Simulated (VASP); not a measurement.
# CsYO3 (Pm-3m) in VASP: single point with LDA

Aim: the single point of CsYO3 with LDA.

Program: VASP 6.6.1. These are calculated values, not measurements. Logs are shortened: lines on timing, memory, paths and dates and some standing lists are left out, and cuts for length are marked.

## 1. The cell of the first run

It takes space group Pm-3m (No. 221, cubic). The conventional cell has a = 4.447 Å, b = 4.447 Å, c = 4.447 Å, α = 90.00°, β = 90.00°, γ = 90.00°. Cs (site symmetry m-3m) has 12 O at 3.14 Å and 8 Y at 3.85 Å within 4.1 Å. Y (site symmetry m-3m) has 6 O at 2.22 Å within 2.9 Å. O (site symmetry 4/mmm) has 2 Y at 2.22 Å within 2.9 Å.

## 2. Single point, LDA

INCAR reads:

```
SYSTEM = CsYO3
PREC = Accurate ; ENCUT = 600
EDIFF = 1E-6 ; ISMEAR = -1
SIGMA = 0.05 ; LREAL = .False.
LASPH = .True. ; NELM = 120
ALGO = Normal ; ISIF = 2
LWAVE = .False. ; LCHARG = .False.
GGA = CA ; NBANDS = 27
GGA_COMPAT = .False.
```

KPOINTS reads:

```
regular mesh
0
Gamma
  6 6 6
  0 0 0
```

POSCAR reads:

```
CsYO3
1.0
    4.4468277681      0.0000000000      0.0000000000
    0.0000000000      4.4468277681      0.0000000000
    0.0000000000      0.0000000000      4.4468277681
Cs Y O
1 1 3
Direct
    0.0000000000      0.0000000000      0.0000000000
    0.5000000000      0.5000000000      0.5000000000
    0.5000000000      0.5000000000      0.0000000000
    0.0000000000      0.5000000000      0.5000000000
    0.5000000000      0.0000000000      0.5000000000
```

Potentials or basis: VASP PAW LDA potentials, release 64 (Cs_sv, Y_sv, O).

The run is started by

```bash
$ cat potpaw_LDA.64/Cs_sv/POTCAR potpaw_LDA.64/Y_sv/POTCAR potpaw_LDA.64/O/POTCAR > POTCAR
$ mpirun -np 1 vasp_std > vasp.out
```

OUTCAR:

```text
SYSTEM = CsYO3
   PREC = Accurate
   ENCUT = 600
   EDIFF = 1E-6
   ISMEAR = -1
   LREAL = .False.
   LASPH = .True.
   NELM = 120
   ISIF = 2
   GGA = CA

 ion  position               nearest neighbor table
   1  0.000  0.000  0.000-
   2  0.500  0.500  0.500-   3 2.22   4 2.22   5 2.22   3 2.22   5 2.22   4 2.22
   3  0.500  0.500  0.000-   2 2.22   2 2.22
   4  0.000  0.500  0.500-   2 2.22   2 2.22
   5  0.500  0.000  0.500-   2 2.22   2 2.22

  LATTYP: Found a simple cubic cell.
 ALAT       =     4.4468277681

  Lattice vectors:

 A1 = (   4.4468277681,   0.0000000000,   0.0000000000)
 A2 = (   0.0000000000,   4.4468277681,   0.0000000000)
 A3 = (   0.0000000000,   0.0000000000,   4.4468277681)

Analysis of symmetry for initial positions (statically):
=====================================================================
 Subroutine PRICEL returns:
 Original cell was already a primitive cell.

 Routine SETGRP: Setting up the symmetry group for a
 simple cubic supercell.

 Subroutine GETGRP returns: Found 48 space group operations
 (whereof 48 operations were pure point group operations)
 out of a pool of 48 trial point group operations.

The static configuration has the point symmetry O_h .

Analysis of symmetry for dynamics (positions and initial velocities):
=====================================================================
 Subroutine PRICEL returns:
 Original cell was already a primitive cell.

 Routine SETGRP: Setting up the symmetry group for a
 simple cubic supercell.

 Subroutine GETGRP returns: Found 48 space group operations
 (whereof 48 operations were pure point group operations)
 out of a pool of 48 trial point group operations.

The dynamic configuration has the point symmetry O_h .

 Subroutine INISYM returns: Found 48 space group operations
 (whereof 48 operations are pure point group operations),
 and found     1 'primitive' translations

----------------------------------------------------------------------------------------
[... 86 lines left out ...]
   ISTART =      0    job   : 0-new  1-cont  2-samecut
   ICHARG =      2    charge: 1-file 2-atom 10-const
   ISPIN  =      1    spin polarized calculation?
   LNONCOLLINEAR =      F non collinear calculations
   LSORBIT =      F    spin-orbit coupling
   LASPH  =      T    aspherical Exc in radial PAW
   ENCUT  =  600.0 eV  44.10 Ry    6.64 a.u.   8.88  8.88  8.88*2*pi/ulx,y,z
   NELM   =    120;   NELMIN=  2; NELMDL= -5     # of ELM steps
   EDIFF  = 0.1E-05   stopping-criterion for ELM
   LREAL  =      F    real-space projection
   EDIFFG = 0.1E-04   stopping-criterion for IOM
   NSW    =      0    number of steps for IOM
   IBRION =     -1    ionic relax: 0-MD 1-quasi-New 2-CG
   NFREE  =      0    steps in history (QN), initial steepest desc. (CG)
   ISIF   =      2    stress and relaxation
   ISYM   =      2    0-nonsym 1-usesym 2-fastsym
   POTIM  = 0.5000    time-step for ionic-motion
   TEBEG  =    0.0;   TEEND  =   0.0 temperature during run
   PSTRESS=    0.0 pullay stress
   NELECT =      38.0000    total number of electrons
   NUPDOWN=      -1.0000    fix difference up-down
   EMIN   =  10.00;   EMAX   =-10.00  energy-range for DOS
   EFERMI =   0.00;   METHOD = LEGACY
   ISMEAR =    -1;   SIGMA  =   0.05  broadening in eV -4-tet -1-fermi 0-gaus
   EFERMI_NEDOS =   21; number of points for ismear=-14 and -15
   IALGO  =     38    algorithm
   IMIX   =      4    mixing-type and parameters
     AMIX     =   0.40;   BMIX     =  1.00
     AMIX_MAG =   1.60;   BMIX_MAG =  1.00
  volume/ion in A,a.u.               =      17.59       118.68
  Fermi-wavevector in a.u.,A,eV,Ry     =   1.237710  2.338934 20.843134  1.531927
  Thomas-Fermi vector in A             =   2.372266
   LORBIT       =      0    0 simple, 1 ext, 2 COOP (PROOUT), +10 PAW based schemes
   GGA     = CA    functional components
   LHFCALC =     F    Hartree Fock is set to
   AEXX    =    0.0000 exact exchange contribution
   IVDW    =     0    specifies the selected vdW correction
   LEPSILON=     F    determine dielectric tensor
   LRPA    =     F    only Hartree local field effects (RPA)
 non-spin polarized calculation
  energy-cutoff  :      600.00
  volume of cell :       87.93
 maximum number of plane-waves:      3016
 NGX is ok and might be reduce to    36
   NGX = 17   NGY = 17   NGZ = 17

 number of electron      37.9999981 magnetization

 Free energy of the ion-electron system (eV)
  ---------------------------------------------------
  ext. energy  EPLUGINS =         0.00000000
  ---------------------------------------------------
  free energy    TOTEN  =       -34.27681676 eV

  energy without entropy =      -34.19359148  energy(sigma->0) =      -34.23520412

 E-fermi :   0.0474     XC(G=0): -10.2906

 val. band max:        0.0382468707   @ k =   0.3333   0.3333   0.3333
 cond. band min:       0.0501498343   @ k =   0.3333   0.1667   0.0000
 fundamental gap:      0.0119029636
 Fermi energy:         0.0474276119

 k-point     1 :       0.0000    0.0000    0.0000
  band No.  band energies     occupation
      1     -38.3964      2.00000
      2     -18.7661      2.00000
      3     -18.7661      2.00000
      4     -18.7661      2.00000
      5     -18.3111      2.00000
      6     -15.0833      2.00000
[... 589 lines left out ...]
     26       8.8986      0.00000
     27      11.7760      0.00000

------------------------ aborting loop because EDIFF is reached ----------------------------------------

  FORCE on cell =-STRESS in cart. coord.  units (eV):
  Direction    XX          YY          ZZ          XY          YZ          ZX
  --------------------------------------------------------------------------------------
  -------------------------------------------------------------------------------------
  Total       -0.7183502     -0.7183502     -0.7183502      0.0000000      0.0000000      0.0000000
  in kB      -13.0886804    -13.0886804    -13.0886804      0.0000000      0.0000000      0.0000000
  external PRESSURE =     -13.0886804 kB  Pullay stress =       0.0000000 kB

 VOLUME and BASIS-vectors are now :
 -----------------------------------------------------------------------------
  energy-cutoff  :      600.00
  volume of cell :       87.93
      direct lattice vectors                 reciprocal lattice vectors
     4.446827768  0.000000000  0.000000000     0.224879409  0.000000000  0.000000000
     0.000000000  4.446827768  0.000000000     0.000000000  0.224879409  0.000000000
     0.000000000  0.000000000  4.446827768     0.000000000  0.000000000  0.224879409

 POSITION                                       TOTAL-FORCE (eV/Angst)
 -----------------------------------------------------------------------------------
      0.00000      0.00000      0.00000         0.000000      0.000000      0.000000
      2.22341      2.22341      2.22341         0.000000      0.000000      0.000000
      2.22341      2.22341      0.00000         0.000000      0.000000      0.000000
      0.00000      2.22341      2.22341         0.000000      0.000000      0.000000
      2.22341      0.00000      2.22341         0.000000      0.000000      0.000000
 -----------------------------------------------------------------------------------
    total drift:                                0.000000      0.000000      0.000000

  FREE ENERGIE OF THE ION-ELECTRON SYSTEM (eV)
  ---------------------------------------------------
  free  energy   TOTEN  =       -34.2768167589 eV

  energy  without entropy=      -34.1935914752  energy(sigma->0) =      -34.23520412
```

OSZICAR:

```text
N       E                     dE             d eps       ncg     rms          rms(c)
DAV:   1     0.250084986924E+03    0.25008E+03   -0.21754E+04  1080   0.152E+03
DAV:   2    -0.206900169832E+02   -0.27078E+03   -0.26512E+03  1342   0.318E+02
DAV:   3    -0.376680622929E+02   -0.16978E+02   -0.16742E+02  1450   0.758E+01
DAV:   4    -0.383600540007E+02   -0.69199E+00   -0.69056E+00  1712   0.111E+01
DAV:   5    -0.383687620335E+02   -0.87080E-02   -0.87076E-02  1356   0.119E+00    0.422E+01
DAV:   6    -0.344595723639E+02    0.39092E+01   -0.33520E+01  1161   0.324E+01    0.351E+01
DAV:   7    -0.343201306538E+02    0.13944E+00   -0.26185E+00  1213   0.963E+00    0.187E+01
DAV:   8    -0.342967721665E+02    0.23358E-01   -0.49241E-01  1368   0.430E+00    0.252E+00
DAV:   9    -0.342788789220E+02    0.17893E-01   -0.80363E-02  1427   0.160E+00    0.665E-01
DAV:  10    -0.342768460339E+02    0.20329E-02   -0.14041E-02  1309   0.692E-01    0.202E-01
DAV:  11    -0.342768890600E+02   -0.43026E-04   -0.10452E-03  1529   0.192E-01    0.902E-02
DAV:  12    -0.342768165669E+02    0.72493E-04   -0.31481E-04  1272   0.100E-01    0.422E-02
DAV:  13    -0.342768169907E+02   -0.42378E-06   -0.29467E-05  1585   0.275E-02    0.807E-03
DAV:  14    -0.342768167589E+02    0.23180E-06   -0.88158E-07   869   0.619E-03
   1 F= -.34276817E+02 E0= -.34235204E+02  d E =-.832253E-01
```

stdout:

```text
POSCAR found type information on POSCAR CsY O
 POSCAR found :  3 types and       5 ions
 scaLAPACK will be used
 LDA part: xc-table for (Slater(with rela. corr.)+CA(PZ))
 , standard interpolation
 POSCAR, INCAR and KPOINTS ok, starting setup
 FFT: planning ... GRIDC
 FFT: planning ... GRID_SOFT
 FFT: planning ... GRID
 WAVECAR not read
 entering main loop
```

Run time: 63 s. Hardware: 1 thread of Intel Xeon 8481C, shared host; peak memory 0.22 GiB.

What came out:

| Property | Result |
| --- | --- |
| Free energy | -34.2768 eV |
| Pressure | -1.3 GPa |
| Band gap on the k mesh | zero (bands 19 and 20 overlap by 0.42 eV) |

Levels at points of the mesh, in eV from the Fermi level:
```tsv
k point	band 16	band 17	band 18	band 19	band 20	band 21	band 22	band 23
(0.00, 0.00, 0.00)	-0.41	-0.41	0.19	0.19	0.19	5.77	5.77	5.77
(0.50, 0.00, 0.00)	-0.77	-0.63	-0.63	0.03	0.03	6.18	7.67	7.67
(0.50, 0.50, 0.00)	-1.19	-0.14	-0.14	-0.13	0.22	7.41	7.41	8.10
(0.50, 0.50, 0.50)	-0.86	-0.86	0.24	0.24	0.24	7.92	7.92	7.92
```

Caveat: spin-orbit coupling is left out, which moves the levels of the heavy elements.
